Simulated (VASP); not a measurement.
Runs of VASP 6.6.1 on BiBH2. The cell holds a slab with vacuum, 4 atoms: a = 3.897 Å, b = 3.897 Å, c = 32.000 Å, α = 90.00°, β = 90.00°, γ = 120.00°. The cell was built by a generator and needn't be a form met in nature.

| task | cell | k mesh | smearing | k mesh for the DOS | occupations for the DOS | gap on the mesh (eV) | largest force (eV/Å) |
| --- | --- | --- | --- | --- | --- | --- | --- |
| single point | P3m1, 105.22 Å³/atom | 9 × 9 × 1 | gaussian 0.02 eV | - | - | 1.39 | 0.01 |
| relaxation of the atoms | atoms relaxed from: biaxial strain +0.070, atoms relaxed | 9 × 9 × 1 | gaussian 0.02 eV | - | - | 0.54 | 0.01 |
| single point | P3m1, 99.44 Å³/atom | 6 × 6 × 1 | gaussian 0.1 eV | - | - | (a) | 1.90 |
| single point | P3m1, 105.22 Å³/atom | 6 × 6 × 1 | gaussian 0.1 eV | - | - | 1.39 | 0.01 |

Alike in all rows: level PBE+D3(BJ); potentials or basis VASP PAW PBE potentials, release 64 (B, Bi_d, H); no spin polarisation; cutoff (eV) 520.

**Question.** Estimate the missing entries.

**Answer.** (a) 1.80.

Caveats: spin-orbit coupling is left out, which as a rule narrows the gap of such compounds by several tenths of an eV.

A k mesh can miss the band edges, and the runs leave out spin-orbit coupling on Bi.

Wall time of the runs with 4 atoms in the input: PBE+D3(BJ) single point (3 runs), 69 s to 1.9 min each; PBE+D3(BJ) relaxation, 7.7 min. They ran on one MPI rank of AMD EPYC 9R45 (Zen 5). Launch command: `mpirun -np 1 vasp_std > vasp.out`. The times give a sense of scale, and aren't a controlled comparison. The hosts were shared with other jobs, which can slow a run.
